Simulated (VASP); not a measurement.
A convergence study with VASP on BN (zinc blende): a few settings are varied, all else stays as given below, so the limit is that of these other settings.

```xyz
2
Lattice="0.0000 1.8075 1.8075 1.8075 0.0000 1.8075 1.8075 1.8075 0.0000" Properties=species:S:1:pos:R:3 pbc="T T T"
B      0.0000     0.0000     0.0000
N      0.9038     0.9038     0.9038
```

These are PBE GGA, VASP's PBE PAW potentials (set 64) (plane waves; VASP 6.6.1) values and carry that method's errors. The last row used: 700 eV cut-off, 20×20×20 Γ-centred mesh, second-order Methfessel-Paxton smearing of 0.40 eV, potentials B N.

Gaps are read on the run's mesh, which can miss a band edge.

```json
[
 {"setting": "ISMEAR = -1, SIGMA = 0.01, 7×7×7 mesh", "E (eV/atom)": "-8.7281", "pressure (GPa)": "3.05", "gap on the mesh (eV)": "4.711", "irreducible k-points": "20"},
 {"setting": "ISMEAR = -1, SIGMA = 0.1, 7×7×7 mesh", "E (eV/atom)": "-8.7281", "pressure (GPa)": "3.05", "gap on the mesh (eV)": "4.711", "irreducible k-points": "20"},
 {"setting": "ISMEAR = 0, SIGMA = 0.01, 7×7×7 mesh", "E (eV/atom)": "-8.7281", "pressure (GPa)": "3.05", "gap on the mesh (eV)": "4.711", "irreducible k-points": "20"},
 {"setting": "ISMEAR = 0, SIGMA = 0.2, 7×7×7 mesh", "E (eV/atom)": "-8.7281", "pressure (GPa)": "3.05", "gap on the mesh (eV)": "4.711", "irreducible k-points": "20"},
 {"setting": "ISMEAR = 1, SIGMA = 0.05, 7×7×7 mesh", "E (eV/atom)": "-8.7281", "pressure (GPa)": "3.05", "gap on the mesh (eV)": "4.711", "irreducible k-points": "20"},
 {"setting": "ISMEAR = 1, SIGMA = 0.2, 7×7×7 mesh", "E (eV/atom)": "-8.7281", "pressure (GPa)": "3.05", "gap on the mesh (eV)": "4.711", "irreducible k-points": "20"},
 {"setting": "ISMEAR = 2, SIGMA = 0.05, 7×7×7 mesh", "E (eV/atom)": "-8.7281", "pressure (GPa)": "3.05", "gap on the mesh (eV)": "4.711", "irreducible k-points": "20"},
 {"setting": "ISMEAR = 2, SIGMA = 0.2, 7×7×7 mesh", "E (eV/atom)": "-8.7281", "pressure (GPa)": "3.05", "gap on the mesh (eV)": "4.711", "irreducible k-points": "20"},
 {"setting": "ISMEAR = -1, SIGMA = 0.01, 14×14×14 mesh", "E (eV/atom)": "-8.7286", "pressure (GPa)": "3.03", "gap on the mesh (eV)": "4.459", "irreducible k-points": "104"},
 {"setting": "ISMEAR = -1, SIGMA = 0.2, 14×14×14 mesh", "E (eV/atom)": "-8.7286", "pressure (GPa)": "3.03", "gap on the mesh (eV)": "4.459", "irreducible k-points": "104"},
 {"setting": "ISMEAR = 0, SIGMA = 0.01, 14×14×14 mesh", "E (eV/atom)": "-8.7286", "pressure (GPa)": "3.03", "gap on the mesh (eV)": "4.459", "irreducible k-points": "104"},
 {"setting": "ISMEAR = 0, SIGMA = 0.4, 14×14×14 mesh", "E (eV/atom)": "-8.7286", "pressure (GPa)": "3.03", "gap on the mesh (eV)": "4.459", "irreducible k-points": "104"},
 {"setting": "ISMEAR = 1, SIGMA = 0.05, 14×14×14 mesh", "E (eV/atom)": "-8.7286", "pressure (GPa)": "3.03", "gap on the mesh (eV)": "4.459", "irreducible k-points": "104"},
 {"setting": "ISMEAR = 1, SIGMA = 0.4, 14×14×14 mesh", "E (eV/atom)": "-8.7286", "pressure (GPa)": "3.02", "gap on the mesh (eV)": "4.459", "irreducible k-points": "104"},
 {"setting": "ISMEAR = 2, SIGMA = 0.05, 14×14×14 mesh", "E (eV/atom)": "-8.7286", "pressure (GPa)": "3.03", "gap on the mesh (eV)": "4.459", "irreducible k-points": "104"},
 {"setting": "ISMEAR = 2, SIGMA = 0.4, 14×14×14 mesh", "E (eV/atom)": "-8.7286", "pressure (GPa)": "3.03", "gap on the mesh (eV)": "4.459", "irreducible k-points": "104"},
 {"setting": "ISMEAR = -1, SIGMA = 0.05, 20×20×20 mesh", "E (eV/atom)": "-8.7286", "pressure (GPa)": "3.03", "gap on the mesh (eV)": "4.459", "irreducible k-points": "256"},
 {"setting": "ISMEAR = -1, SIGMA = 0.2, 20×20×20 mesh", "E (eV/atom)": "-8.7286", "pressure (GPa)": "3.03", "gap on the mesh (eV)": "4.459", "irreducible k-points": "256"},
 {"setting": "ISMEAR = 0, SIGMA = 0.1, 20×20×20 mesh", "E (eV/atom)": "-8.7286", "pressure (GPa)": "3.03", "gap on the mesh (eV)": "4.459", "irreducible k-points": "256"},
 {"setting": "ISMEAR = 0, SIGMA = 0.4, 20×20×20 mesh", "E (eV/atom)": "-8.7286", "pressure (GPa)": "3.03", "gap on the mesh (eV)": "4.459", "irreducible k-points": "256"},
 {"setting": "ISMEAR = 1, SIGMA = 0.1, 20×20×20 mesh", "E (eV/atom)": "-8.7286", "pressure (GPa)": "3.03", "gap on the mesh (eV)": "4.459", "irreducible k-points": "256"},
 {"setting": "ISMEAR = 1, SIGMA = 0.4, 20×20×20 mesh", "E (eV/atom)": "-8.7286", "pressure (GPa)": "3.02", "gap on the mesh (eV)": "4.459", "irreducible k-points": "256"},
 {"setting": "ISMEAR = 2, SIGMA = 0.1, 20×20×20 mesh", "E (eV/atom)": "-8.7286", "pressure (GPa)": "3.04", "gap on the mesh (eV)": "4.459", "irreducible k-points": "256"},
 {"setting": "ISMEAR = 2, SIGMA = 0.4, 20×20×20 mesh", "E (eV/atom)": "-8.7286", "pressure (GPa)": "3.03", "gap on the mesh (eV)": "4.459", "irreducible k-points": "256"}
]
```

 

Left out are rungs that failed or repeat a setting and relaxations that didn't move; long series are thinned to 24 rows.

The compound is BN in the zinc blende structure. The cell was not relaxed at this level.
